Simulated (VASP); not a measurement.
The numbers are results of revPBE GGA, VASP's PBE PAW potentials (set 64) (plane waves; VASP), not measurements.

VASP input:

### POSCAR
```
TiS2
1
    1.7237536547    -2.9856292927    -0.0000000000
    1.7237536547     2.9856292927     0.0000000000
    0.0000000000     0.0000000000     7.2310891929
Ti S
1 2
Direct
  0.0000000000   0.0000000000   0.0000000000
  0.3333330000   0.6666670000   0.1959859708
  0.6666670000   0.3333330000   0.8040140292
```

### KPOINTS
```
Automatic mesh
0
Gamma
8 8 4
0 0 0
```

INCAR:
```
SYSTEM = TiS2
PREC = Accurate; ENCUT = 520; LREAL = .FALSE.
LASPH = .TRUE.
EDIFF = 1E-7; NELM = 100; ALGO = Normal
LMAXMIX = 4
ISMEAR = -5
GGA = RE
ISIF = 2
LWAVE = .FALSE.; LCHARG = .TRUE.; LORBIT = 11
NEDOS = 601
LEFG = .TRUE.
```

POTCAR, in this order: Ti_sv S (PBE.64 set). Program: vasp_std.

Output

### OUTCAR
```
 ion  position               nearest neighbor table
   1  0.000  0.000  0.000-   2 2.44   3 2.44   3 2.44   2 2.44   3 2.44   2 2.44
   2  0.333  0.667  0.196-   1 2.44   1 2.44   1 2.44
   3  0.667  0.333  0.804-   1 2.44   1 2.44   1 2.44
  LATTYP: Found a hexagonal cell.
 ALAT       =     3.4475076411
 C/A-ratio  =     2.0974831518
 Subroutine PRICEL returns:
 Original cell was already a primitive cell.
 Subroutine GETGRP returns: Found 12 space group operations
The static configuration has the point symmetry D_3d.
The dynamic configuration has the point symmetry D_3d.
 Subroutine INISYM returns: Found 12 space group operations
 Subroutine IBZKPT returns following result:
 Found     35 irreducible k-points:

 Following reciprocal coordinates:
            Coordinates               Weight
  0.000000  0.000000  0.000000      1.000000
  0.125000  0.000000  0.000000      6.000000
  0.250000  0.000000  0.000000      6.000000
  0.375000  0.000000  0.000000      6.000000
  0.500000  0.000000  0.000000      3.000000
  0.125000  0.125000  0.000000      6.000000
  0.250000  0.125000  0.000000     12.000000
  0.375000  0.125000  0.000000     12.000000
  0.250000  0.250000  0.000000      6.000000
  0.375000  0.250000  0.000000      6.000000
  0.000000  0.000000  0.250000      2.000000
  0.125000  0.000000  0.250000      6.000000
  0.000000  0.125000  0.250000      6.000000
  0.250000  0.000000  0.250000      6.000000
  0.000000  0.250000  0.250000      6.000000
  0.375000  0.000000  0.250000      6.000000
  0.000000  0.375000  0.250000      6.000000
  0.500000  0.000000  0.250000      6.000000
  0.125000  0.125000  0.250000     12.000000
  0.250000  0.125000  0.250000     12.000000
 -0.125000  0.375000  0.250000     12.000000
  0.375000  0.125000  0.250000     12.000000
 -0.125000  0.500000  0.250000     12.000000
  0.250000  0.250000  0.250000     12.000000
  0.375000  0.250000  0.250000     12.000000
  0.000000  0.000000  0.500000      1.000000
  0.125000  0.000000  0.500000      6.000000
  0.250000  0.000000  0.500000      6.000000
  0.375000  0.000000  0.500000      6.000000
  0.500000  0.000000  0.500000      3.000000
  0.125000  0.125000  0.500000      6.000000
  0.250000  0.125000  0.500000     12.000000
  0.375000  0.125000  0.500000     12.000000
  0.250000  0.250000  0.500000      6.000000
  0.375000  0.250000  0.500000      6.000000
   k-points           NKPTS =     35   k-points in BZ     NKDIM =     35   number of bands    NBANDS=     16
   number of dos      NEDOS =    601   number of ions     NIONS =      3
   total plane-waves  NPLWV =  42336
   dimension x,y,z NGX =    28 NGY =   28 NGZ =   54
   dimension x,y,z NGXF=    56 NGYF=   56 NGZF=  108
   ions per type =               1   2
   PREC   = accura    normal or accurate (medium, high low for compatibility)
   ISTART =      0    job   : 0-new  1-cont  2-samecut
   ICHARG =      2    charge: 1-file 2-atom 10-const
   ISPIN  =      1    spin polarized calculation?
   LNONCOLLINEAR =      F non collinear calculations
   LSORBIT =      F    spin-orbit coupling
   INIWAV =      1    electr: 0-lowe 1-rand  2-diag
   ENCUT  =  520.0 eV  38.22 Ry    6.18 a.u.   6.41  6.41 13.45*2*pi/ulx,y,z
   NELM   =    100;   NELMIN=  2; NELMDL= -5     # of ELM steps
   EDIFF  = 0.1E-06   stopping-criterion for ELM
   LREAL  =      F    real-space projection
   NLSPLINE    = F    spline interpolate recip. space projectors
   LMAXMIX     =    4 max onsite mixed and CHGCAR
   VOSKOWN=      0    Vosko Wilk Nusair interpolation
   EDIFFG = 0.1E-05   stopping-criterion for IOM
   NSW    =      0    number of steps for IOM
...
```

OSZICAR:
```
       N       E                     dE             d eps       ncg     rms          rms(c)
DAV:   1     0.212036871639E+03    0.21204E+03   -0.11739E+04  1120   0.144E+03
DAV:   2    -0.286735161904E+00   -0.21232E+03   -0.21050E+03  1288   0.360E+02
DAV:   3    -0.224384957646E+02   -0.22152E+02   -0.21780E+02  1792   0.109E+02
DAV:   4    -0.231135445672E+02   -0.67505E+00   -0.67477E+00  1552   0.191E+01
DAV:   5    -0.231425404390E+02   -0.28996E-01   -0.28995E-01  1776   0.328E+00    0.147E+01
DAV:   6    -0.201226988451E+02    0.30198E+01   -0.41930E+01  1512   0.527E+01    0.116E+01
DAV:   7    -0.193786180354E+02    0.74408E+00   -0.20282E+01  1520   0.324E+01    0.604E+00
DAV:   8    -0.192933970526E+02    0.85221E-01   -0.58440E+00  1392   0.186E+01    0.397E+00
DAV:   9    -0.191100108224E+02    0.18339E+00   -0.18909E+00  1552   0.966E+00    0.525E-01
DAV:  10    -0.191113943828E+02   -0.13836E-02   -0.36538E-02  1344   0.155E+00    0.491E-01
DAV:  11    -0.191199374538E+02   -0.85431E-02   -0.50370E-02  1736   0.142E+00    0.661E-01
DAV:  12    -0.191115397144E+02    0.83977E-02   -0.60823E-02  1688   0.172E+00    0.115E-01
DAV:  13    -0.191119499304E+02   -0.41022E-03   -0.21445E-03  1384   0.364E-01    0.124E-01
DAV:  14    -0.191117267738E+02    0.22316E-03   -0.73350E-04  1504   0.193E-01    0.508E-02
DAV:  15    -0.191116823013E+02    0.44472E-04   -0.36197E-04  1736   0.117E-01    0.174E-02
DAV:  16    -0.191116830084E+02   -0.70705E-06   -0.12510E-05  1472   0.264E-02    0.178E-02
DAV:  17    -0.191116831734E+02   -0.16497E-06   -0.61408E-07  1312   0.557E-03    0.874E-03
DAV:  18    -0.191116831310E+02    0.42313E-07   -0.19976E-06  1512   0.850E-03    0.354E-03
DAV:  19    -0.191116829651E+02    0.16598E-06   -0.12032E-07   656   0.252E-03    0.234E-03
DAV:  20    -0.191116829317E+02    0.33353E-07   -0.80807E-08   728   0.213E-03
   1 F= -.19111683E+02 E0= -.19111683E+02  d E =0.000000E+00
```

File OUTCAR:
```
------------------------ aborting loop because EDIFF is reached ----------------------------------------
  FORCE on cell =-STRESS in cart. coord.  units (eV):
  Direction    XX          YY          ZZ          XY          YZ          ZX
  --------------------------------------------------------------------------------------
  Total        0.0108111      0.0108111      0.0513350      0.0000000      0.0000000      0.0000000
  in kB        0.2327205      0.2327205      1.1050435      0.0000000      0.0000000      0.0000000
  external PRESSURE =       0.5234948 kB  Pullay stress =       0.0000000 kB
  volume of cell :       74.43
      direct lattice vectors                 reciprocal lattice vectors
     1.723753655 -2.985629293  0.000000000     0.290064650 -0.167468882  0.000000000
     1.723753655  2.985629293  0.000000000     0.290064650  0.167468882  0.000000000
     0.000000000  0.000000000  7.231089193     0.000000000  0.000000000  0.138291753
  FREE ENERGIE OF THE ION-ELECTRON SYSTEM (eV)
  ---------------------------------------------------
  free  energy   TOTEN  =       -19.1116829317 eV

  energy  without entropy=      -19.1116829317  energy(sigma->0) =      -19.11168293

 total charge

# of ion       s       p       d       tot
------------------------------------------
    1        2.184   6.184   1.753  10.121
    2        1.356   2.384   0.000   3.740
    3        1.356   2.384   0.000   3.740
--------------------------------------------------
tot          4.895  10.952   1.753  17.600

 Electric field gradients after diagonalization (V/A^2)
 (convention: |V_zz| > |V_xx| > |V_yy|)
----------------------------------------------------------------------
 ion       V_xx      V_yy      V_zz     asymmetry (V_yy - V_xx)/ V_zz
----------------------------------------------------------------------
   1       8.061     8.060   -16.122       0.000
   2       8.830     8.830   -17.661       0.000
   3       8.830     8.830   -17.661       0.000
```
(Selected blocks of OUTCAR.)

Without a dispersion term in the relaxation, distances and binding between the weakly bound layers, chains or molecules are unreliable, and so is what depends on them.

The compound is TiS2 in the 1T layered structure. It was relaxed first, which changed the volume by +30 %.
